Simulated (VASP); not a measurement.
OSZICAR of a VASP run on CsCl (CsCl type):

**OSZICAR**
```
       N       E                     dE             d eps       ncg     rms          rms(c)
DAV:   1     0.985981992036E+02    0.98598E+02   -0.66103E+03   480   0.111E+03
DAV:   2     0.491646021596E+00   -0.98107E+02   -0.92488E+02   744   0.186E+02
DAV:   3    -0.653726068427E+01   -0.70289E+01   -0.70104E+01   596   0.574E+01
DAV:   4    -0.661206389138E+01   -0.74803E-01   -0.74779E-01   564   0.732E+00
DAV:   5    -0.661325527943E+01   -0.11914E-02   -0.11913E-02   608   0.899E-01    0.259E+00
DAV:   6    -0.619356777934E+01    0.41969E+00   -0.71063E-01   552   0.460E+00    0.211E+00
DAV:   7    -0.614801627506E+01    0.45552E-01   -0.24473E-01   616   0.275E+00    0.126E+00
DAV:   8    -0.615774012826E+01   -0.97239E-02   -0.26108E-02   552   0.131E+00    0.177E-01
DAV:   9    -0.615963987743E+01   -0.18997E-02   -0.64906E-03   564   0.560E-01    0.145E-01
DAV:  10    -0.616007337602E+01   -0.43350E-03   -0.74762E-04   536   0.253E-01    0.141E-02
DAV:  11    -0.616010418926E+01   -0.30813E-04   -0.60798E-05   644   0.622E-02    0.874E-03
DAV:  12    -0.616010872370E+01   -0.45344E-05   -0.23471E-05   552   0.389E-02    0.544E-03
DAV:  13    -0.616010850173E+01    0.22197E-06   -0.51573E-07   592   0.619E-03    0.262E-03
DAV:  14    -0.616010856292E+01   -0.61194E-07   -0.46787E-07   564   0.430E-03
   1 F= -.61601086E+01 E0= -.61601086E+01  d E =-.643190E-15
```

Task: Which electronic solver shows in the log?

Result: It is blocked Davidson (ALGO = Normal, or the opening steps of other solvers). The INCAR had ALGO = Normal.

Task: Can the final energy be trusted as converged?

Result: The calculation finished and met its thresholds. It stopped with EDIFF = 1E-7, NELM = 100 (RPBE GGA, plane waves, VASP's PBE PAW potentials (set 64)).

The compound is CsCl in the CsCl type structure. This cell is one point of a volume scan, at 0.94 of the reference volume.
